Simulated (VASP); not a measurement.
Level of theory: PBEsol GGA, VASP's PBE PAW potentials (set 64) (plane waves; VASP).

A VASP calculation is set up with these files.

**POSCAR**
```
Mg3Sb2
7.1789980
  0.3174559363  -0.5498498329   0.0000000000
  0.3174559363   0.5498498329   0.0000000000
  0.0000000000   0.0000000000   0.9999999404
Mg Sb
3 2
Cart
  0.3174559363  -0.5498498329   0.0000000000
  0.3174559363   0.1832836442   0.6329261880
  0.3174559363  -0.1832836442   0.3670737524
  0.3174559363   0.1832836442   0.2238880969
  0.3174559363  -0.1832836442   0.7761118436
```

**INCAR**
```
ALGO = Normal
EDIFF = 1E-7
ENCUT = 400
GGA = PS
ICHARG = 11
ISMEAR = 0
LASPH = .TRUE.
LCHARG = .FALSE.
LMAXMIX = 4
LORBIT = 11
LREAL = .FALSE.
LWAVE = .FALSE.
NELM = 100
PREC = Accurate
SIGMA = 0.05
SYSTEM = Mg3Sb2
```

**KPOINTS**
```
k-points along high-symmetry lines
10
Line-mode
Reciprocal
  0.000000   0.000000   0.000000 ! GAMMA
  0.500000  -0.000000   0.000000 ! M

  0.500000  -0.000000   0.000000 ! M
  0.333333   0.333333   0.000000 ! K

  0.333333   0.333333   0.000000 ! K
  0.000000   0.000000   0.000000 ! GAMMA

  0.000000   0.000000   0.000000 ! GAMMA
  0.000000   0.000000   0.500000 ! A

  0.000000   0.000000   0.500000 ! A
  0.500000  -0.000000   0.500000 ! L

  0.500000  -0.000000   0.500000 ! L
  0.333333   0.333333   0.500000 ! H

  0.333333   0.333333   0.500000 ! H
  0.000000   0.000000   0.500000 ! A

  0.500000  -0.000000   0.500000 ! L
  0.500000  -0.000000   0.000000 ! M

  0.333333   0.333333   0.500000 ! H
  0.333333   0.333333   0.000000 ! K
```

POTCAR, in this order: Mg Sb (PBE.64 set). Program: vasp_std. Read from the step before: CHGCAR.

Output

**OUTCAR**
```
 ion  position               nearest neighbor table
   1  0.000  0.000  0.000-   4 3.08   5 3.08   5 3.08   4 3.08   5 3.08   4 3.08
   2  0.333  0.667  0.633-   5 2.83   5 2.83   5 2.83   4 2.94   3 3.25   3 3.25   3 3.25
   3  0.667  0.333  0.367-   4 2.83   4 2.83   4 2.83   5 2.94   2 3.25   2 3.25   2 3.25
   4  0.333  0.667  0.224-   3 2.83   3 2.83   3 2.83   2 2.94   1 3.08   1 3.08   1 3.08
   5  0.667  0.333  0.776-   2 2.83   2 2.83   2 2.83   3 2.94   1 3.08   1 3.08   1 3.08
  LATTYP: Found a hexagonal cell.
 ALAT       =     4.5580312011
 C/A-ratio  =     1.5750215950
 Subroutine PRICEL returns:
 Original cell was already a primitive cell.
 Subroutine GETGRP returns: Found 12 space group operations
The static configuration has the point symmetry D_3d.
The dynamic configuration has the point symmetry D_3d.
 Subroutine INISYM returns: Found 12 space group operations
   k-points           NKPTS =     90   k-points in BZ     NKDIM =     90   number of bands    NBANDS=     12
   number of dos      NEDOS =    301   number of ions     NIONS =      5
   total plane-waves  NPLWV =  43200
   dimension x,y,z NGX =    30 NGY =   30 NGZ =   48
   dimension x,y,z NGXF=    60 NGYF=   60 NGZF=   96
   ions per type =               3   2
   PREC   = accura    normal or accurate (medium, high low for compatibility)
   ISTART =      0    job   : 0-new  1-cont  2-samecut
   ICHARG =     11    charge: 1-file 2-atom 10-const
   ISPIN  =      1    spin polarized calculation?
...
```

OSZICAR:
```
       N       E                     dE             d eps       ncg     rms          rms(c)
DAV:   1     0.376872342465E+02    0.37687E+02   -0.44847E+03  2160   0.806E+02
DAV:   2    -0.119124188369E+02   -0.49600E+02   -0.45950E+02  2716   0.124E+02
DAV:   3    -0.150593492734E+02   -0.31469E+01   -0.28860E+01  2776   0.314E+01
DAV:   4    -0.151222245143E+02   -0.62875E-01   -0.62581E-01  2524   0.463E+00
DAV:   5    -0.151231404432E+02   -0.91593E-03   -0.91587E-03  2552   0.683E-01
DAV:   6    -0.151231640672E+02   -0.23624E-04   -0.23623E-04  2556   0.101E-01
DAV:   7    -0.151231648754E+02   -0.80825E-06   -0.80803E-06  2568   0.179E-02
DAV:   8    -0.151231649071E+02   -0.31740E-07   -0.32551E-07  2420   0.324E-03
   1 F= -.15123165E+02 E0= -.15123118E+02  d E =-.939030E-04
```

### OUTCAR
```
 val. band max:        4.5489513588   @ k =   0.0000   0.0000   0.0000

 cond. band min:       4.7257062780   @ k =   0.3333   0.3333   0.0000



 k-point     1 :       0.0000    0.0000    0.0000
  band No.  band energies     occupation
      1      -5.9039      2.00000
      2      -4.6002      2.00000
      3      -0.4937      2.00000
      4       3.3699      2.00000
      5       3.3699      2.00000
      6       4.0953      2.00000
      7       4.0953      2.00000
      8       4.5490      1.98652
      9       5.6217      0.00000
     10       5.6759      0.00000
     11       7.5190      0.00000
     12       7.5191      0.00000

 k-point     2 :       0.0556    0.0000    0.0000
  band No.  band energies     occupation
      1      -5.8821      2.00000
      2      -4.5872      2.00000
      3      -0.4666      2.00000
      4       3.1212      2.00000
      5       3.2972      2.00000
      6       3.8449      2.00000
      7       4.1056      2.00000
      8       4.5191      1.99908
      9       5.8758      0.00000
     10       5.9020      0.00000
     11       7.3322      0.00000
     12       7.5675      0.00000

 k-point     3 :       0.1111    0.0000    0.0000
  band No.  band energies     occupation
      1      -5.8172      2.00000
      2      -4.5497      2.00000
      3      -0.3859      2.00000
      4       2.5744      2.00000
      5       3.1222      2.00000
      6       3.3433      2.00000
      7       4.1033      2.00000
      8       4.4235      2.00000
      9       6.2432      0.00000
     10       6.3604      0.00000
     11       7.1196      0.00000
     12       7.7075      0.00000

 k-point     4 :       0.1667    0.0000    0.0000
  band No.  band energies     occupation
      1      -5.7114      2.00000
      2      -4.4925      2.00000
      3      -0.2529      2.00000
      4       1.9534      2.00000
      5       2.7938      2.00000
      6       2.9089      2.00000
      7       4.0549      2.00000
...
```

The density is held fixed in this step, so its total energy and stress have no physical meaning. Unless said otherwise, spin-orbit coupling is left out, though it shifts the bands of the heavy elements here.

The compound is Mg3Sb2 in the a-la2o3 structure. It was relaxed first.
